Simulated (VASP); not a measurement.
```
C
1.0
    1.23367    -2.13678     0.00000
    1.23367     2.13678     0.00000
    0.00000     0.00000     7.92714
C
4
Cartesian
  1.23367  -2.13678   1.98179
  1.33367   2.13678   5.94536
  1.23367   0.71226   1.98179
  1.23367  -0.71226   5.94536
```

Method: PBE GGA, VASP's PBE PAW potentials (set 64) (plane waves; VASP). Numerical set-up: 600 eV cut-off, 10×10×4 Γ-centred mesh, Gaussian smearing of 0.050 eV, potentials C.

Without a dispersion term in the relaxation, distances and binding between the weakly bound layers, chains or molecules are unreliable, and so is what depends on them.

**Question.** Predict the energy per atom (σ→0), pressure, largest force.

**Answer.** 
```json
{
 "energy per atom (σ→0)": "-9.163 eV/atom",
 "pressure": "1.72 GPa",
 "largest_force": "5.456 eV/Å"
}
```

The compound is C in the graphite structure. This cell was strained or had an atom moved on purpose.
